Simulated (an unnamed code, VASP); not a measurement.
# Si (Si strained to the junction's net): VASP beside the unnamed code

Wanted: the spread between two codes on one cell, functional and k mesh. Of the first pair: The structure shown is the start of the unnamed-code relaxation below; VASP solves that cell, so the two are compared at the walk's first step.

Program: the unnamed code. Level of theory: plane waves, with VASP 6.6.1 beside it; PBE with D3(BJ). Results are calculated unless marked as measured.

## (1) Starting point

It takes space group R-3m (No. 166, trigonal). Conventional cell: a = 3.860 Å, b = 3.860 Å, c = 9.488 Å, α = 90.00°, β = 90.00°, γ = 120.00°. Nearest to Si lie 4 Si at 2.36 to 2.37 Å.

## (2) the unnamed code: relaxation, PBE with D3(BJ)

The unnamed code runs on its default PAW (the set named soft_2) files.

The two programs are compared at the cell with which this relaxation starts, whose forces are those of its first step.

input.yaml reads:

```yaml
crystal:
  lattice:
    - [3.86, 0.0, 0.0]
    - [-1.93, 3.3428580586, 0.0]
    - [0.0, 0.0, 9.4878191746]
  atoms:
    - { symbol: Si, position: [0.0, 0.0, 0.0] }
    - { symbol: Si, position: [0.0, 0.0, 0.25] }
    - { symbol: Si, position: [0.3333333333, 0.6666666667, 0.3333333333] }
    - { symbol: Si, position: [0.3333333333, 0.6666666667, 0.5833333333] }
    - { symbol: Si, position: [0.6666666667, 0.3333333333, 0.6666666667] }
    - { symbol: Si, position: [0.6666666667, 0.3333333333, 0.9166666667] }
kpoints:
  mp_grid: { grid: [12, 12, 3] }
scf:
  occupations: { method: fermi_dirac, width: 0.1 }
  max_iter: 150
hamiltonian:
  xc: pbe
  dispersion: d3bj
relax:
  f_tol: 0.01
  max_steps: 40
  cell: { fix: [a, b, angles] }
```

Command:

```console
dft run input.yaml --threads 4 --pin off --max-ram 16384MiB --backend cpu --events-out ev --progress --plain --runs-dir out
```

Numbers of over 12 decimals in the logs are rounded to 6 here.

What it wrote:

```text
Engine: dft, aarch64-unknown-linux-gnu
Pseudopotentials: kind: paw
Pseudopotential: Si, paw, valence charge 4, recommended cutoff 420 eV (normal), Si.paw
Functional definition: PBE
  parameter kappa = 0.804
  parameter beta = 0.066725
  exchange = pbe_x(kappa = kappa, mu = beta*pi^2/3)
  correlation = pbe_c(beta = beta)
Crystal: 6 atoms, lattice volume = 122.425 Å³
Basis set: ecut = 420 eV, 2431 PW (Γ), exchange–correlation on 54×54×128 points (8 copies of the dense FFT grid, shifted against one another)
Bands: 18, of which v1, the nominal top of the filled ones, is band 12 counted from 1 (11 counted from 0)
Symmetry: 36 space group operations
Space group: R-3m (ITA 166), of the structure as read, at distance tolerance 5.0e-5 Å
k-points: 50 of 432
Non-local potential: Si, projectors of the file, l = 0: 2, l = 1: 2, l = 2: 2
PAW form: soft (Blöchl's): semilocal exchange-correlation on the pseudo side does not see the compensation charge
PAW one-centre angular grid: Si, 110 points (default); XC on 64 Gauss nodes
Initial density: superposition of atomic densities (neutral atoms: chi_scale 0, normalization atom), corrected by the library's trained network
Initial wavefunctions: pseudopotential atomic-orbital guess
Functional: x = pbe(κ = 0.804, μ = 0.219515), c = pbe(β = 0.066725)
SCF iter   1: F=—  HF=-3816.709932 eV  |F-HF|=—  |Δ(HF+E_count)|=         —  Δρ=1.27e-3  dr2=1.28e-3  ethr=1.77e-3  ⟨swp⟩=6.6  Hψ=5609  notcnv=0
preconditioner: auto → Resta (q_TF=auto, 2.079 Å⁻¹)  ε∞=5.4  [insulator: Δε(μ)=0.729 eV  Ē_g=7.840 eV  σ=0.100 eV  W_gap=0.94  n_scr=24 (ndim 8)  ℏωp=16.4 eV  f_vac=0.000  D(μ)=0.04/eV (n_scr^D=0)  ε∞_Penn≈5.4]
SCF iter   2: F=—  HF=-3816.710919 eV  |F-HF|=—  |Δ(HF+E_count)|=   9.87e-4  Δρ=6.83e-4  dr2=3.87e-4  ethr=5.35e-6  ⟨swp⟩=2.3  Hψ=1817  notcnv=0
SCF iter   3: F=—  HF=-3816.711078 eV  |F-HF|=—  |Δ(HF+E_count)|=   1.58e-4  Δρ=8.38e-5  dr2=1.06e-5  ethr=1.61e-6  ⟨swp⟩=2.0  Hψ=1500  notcnv=0
SCF iter   4: F=—  HF=-3816.711087 eV  |F-HF|=—  |Δ(HF+E_count)|=   9.22e-6  Δρ=2.13e-5  dr2=9.48e-7  ethr=4.43e-8  ⟨swp⟩=2.0  Hψ=1500  notcnv=0
iter 5 did not close the SCF: its close was put off for the readings that it lacked (scf_convergence_deferred on its scf_iter line)
SCF iter   5: F=-3816.711088 eV  HF=-3816.711088 eV  |F-HF|=2.52e-8  |Δ(HF+E_count)|=   8.30e-7  Δρ=4.68e-6  dr2=1.49e-8  ethr=3.95e-9  ⟨swp⟩=2.0  Hψ=1494  notcnv=0
SCF iter   6: F=-3816.711088 eV  HF=-3816.711088 eV  |F-HF|=7.91e-11  |Δ(HF+E_count)|=   2.95e-8  Δρ=1.58e-6  dr2=2.02e-9  ethr=6.22e-11  ⟨swp⟩=2.1  Hψ=3031  notcnv=0
SCF 1 converged in 6 iterations: F = -3816.711088 eV  dr2 = 2.02e-9
  greatest PAW one-centre occupation: 0.633 electrons in one spin orbital (limit 2), on the Si atom at site 5 (counted from 0), in its partial waves of l = 0
relax step   1: F+E_penalty+E_count = -3816.71108784 eV  Δ(F+E_penalty+E_count) = +0.000e0 eV  max|allowed force component| = 3.573e-2 eV/Å  Δτ_max = 0.0000 Å  P = -2.082 GPa  Ω = 122.425 Å³  fix = [a, b, alpha, beta, gamma]  reactions: a -1.848, b -1.848 GPa  (6 SCF iters, dr2 threshold 1.00e-7 eV, accepted)
[...]
relax step   2: F+E_penalty+E_count = -3816.72338874 eV  Δ(F+E_penalty+E_count) = -1.230e-2 eV  max|allowed force component| = 6.321e-2 eV/Å  Δτ_max = 0.0066 Å  P = -0.983 GPa  Ω = 120.825 Å³  energy of the carried Pulay correction = +2.192e-4 eV  fix = [a, b, alpha, beta, gamma]  reactions: a -1.351, b -1.351 GPa  (5 SCF iters, dr2 threshold 6.00e-7 eV, accepted)
[...]
relax step   3: F+E_penalty+E_count = -3816.72383371 eV  Δ(F+E_penalty+E_count) = -4.450e-4 eV  max|allowed force component| = 1.118e-2 eV/Å  Δτ_max = 0.0019 Å  P = -0.964 GPa  Ω = 120.805 Å³  energy of the carried Pulay correction = +2.220e-4 eV  fix = [a, b, alpha, beta, gamma]  reactions: a -1.431, b -1.431 GPa  (3 SCF iters, dr2 threshold 2.50e-7 eV, accepted)
[...]
relax step   4: F+E_penalty+E_count = -3816.72384714 eV  Δ(F+E_penalty+E_count) = -1.343e-5 eV  max|allowed force component| = 5.045e-4 eV/Å  Δτ_max = 0.0005 Å  P = -0.968 GPa  Ω = 120.811 Å³  energy of the carried Pulay correction = +2.210e-4 eV  fix = [a, b, alpha, beta, gamma]  reactions: a -1.452, b -1.452 GPa  (3 SCF iters, dr2 threshold 7.81e-9 eV, accepted)
[...]
relax step   5: F+E_penalty+E_count = -3816.72365699 eV  Δ(F+E_penalty+E_count) = +1.901e-4 eV  max|allowed force component| = 5.316e-4 eV/Å  Δτ_max = 0.0000 Å  P = -0.971 GPa  Ω = 120.811 Å³  fix = [a, b, alpha, beta, gamma]  reactions: a -1.454, b -1.454 GPa  stress off target by 5.03e-3 GPa on what of the cell is left free  SCF on the basis re-selected at this cell (its energy is not comparable with the rows above)  (4 SCF iters)
basis re-selected at this cell: Δ(F+E_penalty+E_count) = +1.901e-4 eV, ΔP = -0.003 GPa vs the last step (what re-selecting the basis moved, of the pressure what is left beyond the Pulay correction that the steps carried, after the strain that the cell walked since its last selection, with what the two solves' SCF thresholds leave and, on support functions, any second-order correction that the steps lacked; it is no m [...]
SCF converged after 4 iterations
Free energy (F): -3816.723657 eV
Harris-Foulkes:  -3816.723657 eV  (|F-HF|=6.41e-11)
Internal energy: -3816.721035 eV  (E = F + TS)
E sigma→0 (E₀):  -3816.722346 eV
Entropy (-TS):   -0.002622 eV (-0.437 meV/atom)
Fermi energy:    6.475996 eV
--- Per-component energies (eV) ---
  E_band       = 26.930537
  E_kinetic    = 241.960921
  E_local      = -165.481553  (includes V_loc(G=0)·N_el)
  E_nonlocal   = 155.859405
  E_hartree    = 44.934868
  E_xc         = -331.057508
  E_vxc        = -280.365052  (∫ρ·V_xc dr)
  E_paw        = -3076.766517  (= ΣΔE_a)
  E_vpaw       = -14.912988  (= ΣTr[D̂ρ^β])
  E_aug_tail   = 0.000036  (compensation charges beyond the density's cutoff)
  E_ewald      = -684.295878
  E_disp       = -1.874809  (pairwise vdW)
  E_smearing   = -0.002622  (= −TS)
  E_closure    = 0.000000  (closes the sum)
  Σ components = -3816.723657   (vs F -3816.723657, Δ=0.00e0)
--- Forces (eV/Å), atoms counted from 1 ---
  atom   1  Si    -0.00000000    -0.00000000    -0.00053157
  atom   2  Si     0.00000000    -0.00000000     0.00053157
  atom   3  Si     0.00000000    -0.00000000    -0.00053157
  atom   4  Si    -0.00000000    -0.00000000     0.00053157
  atom   5  Si    -0.00000000     0.00000000    -0.00053157
  atom   6  Si    -0.00000000     0.00000000     0.00053157
  max |Σ_I F_I| component: 4.93e-17 eV/Å
--- Stress (GPa, compression-positive) ---
       -1.453986       0.000000       0.000000
        0.000000      -1.453986       0.000000
        0.000000       0.000000      -0.005032
  P = ⅓ Tr σ = -0.9710 GPa (-9.710 kbar)
--- Relaxed structure (4 steps of the walk, 4 accepted, 1 SCFs on fresh bases) ---
  F+E_penalty+E_count = -3816.72365699 eV   max|allowed force component| = 5.316e-4 eV/Å   (the final SCF, on the basis selected at the relaxed cell)
  cell:  # Å, volume = 120.8111 Å³
    - [3.860000, 0, 0]
    - [-1.930000, 3.342858, 0]
    - [0, 0, 9.362713]
  atoms:
    - { symbol: Si, position: [0, 0, -0.000447295] }
    - { symbol: Si, position: [0, 0, 0.250447] }
    - { symbol: Si, position: [0.333333, 0.666667, 0.332886] }
    - { symbol: Si, position: [0.333333, 0.666667, 0.583781] }
    - { symbol: Si, position: [0.666667, 0.333333, 0.666219] }
    - { symbol: Si, position: [0.666667, 0.333333, 0.917114] }
```

Elapsed: 7.2 s, on 4 threads of Arm Neoverse V2, shared host; peak memory 0.44 GiB.

## (3) VASP: single point, PBE with D3(BJ), start cell, pair 1

The same cell, functional, mesh and smearing now go to VASP, with its own data sets.

Lines of VASP's logs that name or quote its potential files are left out.

INCAR reads:

```
SYSTEM = Si
PREC = Accurate
ENCUT = 400
EDIFF = 1E-06
NELM = 120
ISMEAR = -1
SIGMA = 0.1
LREAL = .FALSE.
ALGO = Normal
GGA = PE
IVDW = 12
NBANDS = 18
LORBIT = 11
LWAVE = .FALSE.
LCHARG = .FALSE.
ISIF = 2
LASPH = .TRUE.
GGA_COMPAT = .FALSE.
EFERMI = MIDGAP
KPAR = 2
```

POSCAR reads:

```
Si
1.0
    3.8600000000      0.0000000000      0.0000000000
   -1.9300000000      3.3428580000      0.0000000000
    0.0000000000      0.0000000000      9.4878190000
Si
6
Direct
    0.0000000000      0.0000000000      0.0000000000
    0.0000000000      0.0000000000      0.2500000263
    0.3333333333      0.6666666667      0.3333332982
    0.3333333333      0.6666666667      0.5833333246
    0.6666666667      0.3333333333      0.6666667018
    0.6666666667      0.3333333333      0.9166667281
```

KPOINTS reads:

```
Automatic mesh
0
Gamma
12 12 3
0 0 0
```

The projector-augmented-wave data sets are Si (PBE family, release 64).

Command:

```console
mpirun -np 2 vasp_std
```

What it wrote:

```text
[banner, memory and clock lines left out]
running    2 mpi-ranks, on    1 nodes
 distrk:  each k-point on    1 cores,    2 groups
 distr:  one band on    1 cores,    1 groups

 POSCAR found type information on POSCAR Si
 POSCAR found :  1 types and       6 ions
 LDA part: xc-table for (Slater+PW92), standard interpolation
 POSCAR, INCAR and KPOINTS ok, starting setup
 FFT: planning ... GRIDC
 FFT: planning ... GRID_SOFT
 FFT: planning ... GRID
 WAVECAR not read
 entering main loop
       N       E                     dE             d eps       ncg     rms          rms(c)
DAV:   1     0.393287240637E+02    0.39329E+02   -0.79240E+03  1800   0.866E+02
DAV:   2    -0.301305177496E+02   -0.69459E+02   -0.67470E+02  2336   0.136E+02
DAV:   3    -0.330222114959E+02   -0.28917E+01   -0.28773E+01  2472   0.272E+01
DAV:   4    -0.330551137798E+02   -0.32902E-01   -0.32864E-01  2482   0.350E+00
DAV:   5    -0.330556373219E+02   -0.52354E-03   -0.52338E-03  2428   0.412E-01    0.824E+00
DAV:   6    -0.327056746690E+02    0.34996E+00   -0.18500E-01  2170   0.193E+00    0.504E+00
DAV:   7    -0.325451978809E+02    0.16048E+00   -0.39530E-01  2072   0.295E+00    0.288E-01
DAV:   8    -0.325476203769E+02   -0.24225E-02   -0.19645E-02  2128   0.735E-01    0.114E-01
DAV:   9    -0.325483309677E+02   -0.71059E-03   -0.88610E-04  2432   0.182E-01    0.889E-02
DAV:  10    -0.325484922981E+02   -0.16133E-03   -0.26124E-04  2070   0.875E-02    0.287E-02
DAV:  11    -0.325484906160E+02    0.16822E-05   -0.39473E-06  2510   0.113E-02    0.507E-03
DAV:  12    -0.325484918390E+02   -0.12230E-05   -0.14283E-06  1704   0.739E-03    0.169E-03
DAV:  13    -0.325484916581E+02    0.18089E-06   -0.12586E-07  1200   0.247E-03
   1 F= -.34398870E+02 E0= -.34397753E+02  d E =-.223377E-02
```

[end of part 1 of 2]

[Lines on the potential files, build, host, timing and source positions are cut from VASP's logs without a mark.]

[Logs are printed without paths, hosts, clocks, repeated set-up lines and the standing remarks that a program may print on its own settings, such as how far it seeks lower states.]

[Hosts, paths, dates, database ids (printed as entryN), source tags and the programs' standing remarks are cut or masked in the printed files.]

[VASP runs that did not converge can be left out without a line of their own.]
